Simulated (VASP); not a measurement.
# A VASP 6.6.1 single-point calculation on LaN

INCAR

```
LWAVE = .FALSE.
IBRION = -1
LASPH = .TRUE.
PREC = Accurate
ISIF = 2
NBANDS = 15
NSW = 0
ISMEAR = -1
LREAL = .FALSE.
SIGMA = 0.02
METAGGA = MBJ
NELM = 99
ENCUT = 520
LCHARG = .FALSE.
EDIFF = 1E-7
```

KPOINTS

```
KPOINTS created by Atomic Simulation Environment
0
Gamma
8 8 8
0 0 0
```

POSCAR

```
La N
 1.0000000000000000
    -0.0000000000000000    2.8023844609347810    2.8023844609347810
     2.8023844609347810    0.0000000000000000    2.8023844609347810
     2.8023844609347810    2.8023844609347810    0.0000000000000000
 La  N
   1   1
Cartesian
  0.0000000000000000  0.0000000000000000 -0.0000000000000000
  1.4011922304673903  1.4011922304673903  1.4011922304673903
```

The recommended PBE PAW datasets give the neutral cell 16 valence electrons.

Command

```
mpirun -np 1 vasp_std
```

Problem. Predict the outcome of this run.

Solution. It didn't converge.

OSZICAR

```
N       E                     dE             d eps       ncg     rms          rms(c)
DAV:   1     0.541482649400E+03    0.54148E+03   -0.62341E+03   894   0.162E+03
DAV:   2     0.425987677287E+03   -0.11549E+03   -0.94820E+02   999   0.205E+02
DAV:   3     0.403491543310E+03   -0.22496E+02   -0.18447E+02  1375   0.105E+02
DAV:   4     0.401958621567E+03   -0.15329E+01   -0.15217E+01  1218   0.255E+01
DAV:   5     0.401892792332E+03   -0.65829E-01   -0.65807E-01  1307   0.468E+00    0.101E+01
DAV:   6     0.405154705631E+03    0.32619E+01   -0.72286E+01  1550   0.527E+01    0.997E+00
DAV:   7     0.403117978565E+03   -0.20367E+01   -0.45808E+01  1237   0.341E+01    0.677E+00
DAV:   8     0.406776650346E+03    0.36587E+01   -0.13309E+01  1211   0.237E+01    0.387E+00
DAV:   9     0.404997705595E+03   -0.17789E+01   -0.51281E+00  1256   0.172E+01    0.604E+00
DAV:  10     0.405635363420E+03    0.63766E+00   -0.16975E+00  1271   0.905E+00    0.771E+00
...
DAV:  91     0.416955527303E+03    0.40089E+01   -0.32325E+02  1542   0.115E+02    0.160E+01
DAV:  92     0.333272474467E+03   -0.83683E+02   -0.89030E+02  1532   0.120E+02    0.362E+01
DAV:  93     0.410840980395E+03    0.77569E+02   -0.11459E+02  1551   0.945E+01    0.226E+01
DAV:  94     0.402994868909E+03   -0.78461E+01   -0.25641E+01  1260   0.403E+01    0.199E+01
DAV:  95     0.398874977315E+03   -0.41199E+01   -0.27265E+02  1607   0.116E+02    0.164E+01
DAV:  96     0.338034000976E+03   -0.60841E+02   -0.61082E+02  1589   0.125E+02    0.281E+01
DAV:  97     0.396536397391E+03    0.58502E+02   -0.84217E+02  1379   0.165E+02    0.195E+01
DAV:  98     0.355140231360E+03   -0.41396E+02   -0.11984E+03  1558   0.125E+02    0.279E+01
DAV:  99     0.405679553139E+03    0.50539E+02   -0.12216E+03  1443   0.199E+02
   1 F= 0.40567955E+03 E0= 0.40567992E+03  d E =-.733890E-03
```

Standard output (part)

```
POSCAR found type information on POSCAR LaN
 POSCAR found :  2 types and       2 ions
 LDA part: xc-table for (None), standard interpolation
 POSCAR, INCAR and KPOINTS ok, starting setup
 WAVECAR not read
 entering main loop
 WARNING: Sub-Space-Matrix is not hermitian in DAV            9
  1.110331974101140E-004
 WARNING: Sub-Space-Matrix is not hermitian in DAV           17
  1.949748572923586E-004
 WARNING: Sub-Space-Matrix is not hermitian in DAV           22
  2.334374960976705E-004
 WARNING: Sub-Space-Matrix is not hermitian in DAV           30
  2.400573856333256E-004
 WARNING: Sub-Space-Matrix is not hermitian in DAV           38
  2.044335331747385E-004
 WARNING: Sub-Space-Matrix is not hermitian in DAV            1
  9.729973470975536E-004
 WARNING: Sub-Space-Matrix is not hermitian in DAV            9
  1.800643368194896E-004
 WARNING: Sub-Space-Matrix is not hermitian in DAV           17
  1.790588542676800E-004
 WARNING: Sub-Space-Matrix is not hermitian in DAV           18
  1.667654763148597E-004
|     The electronic self-consistency was not achieved in the given           |
|     number of steps (NELM). The forces and other quantities evaluated       |
|     might not be reliable so examine the results carefully. If you find     |
|     spurious results, we suggest increasing NELM, if you were close to      |
|     convergence or switching to a different ALGO or adjusting the           |
...
```

Cost: the VASP run behind this (2 atoms in its input) lasted 5.6 min of wall time on one MPI rank of Intel Xeon Platinum 8488C. The host was shared with other jobs, which can slow a run.
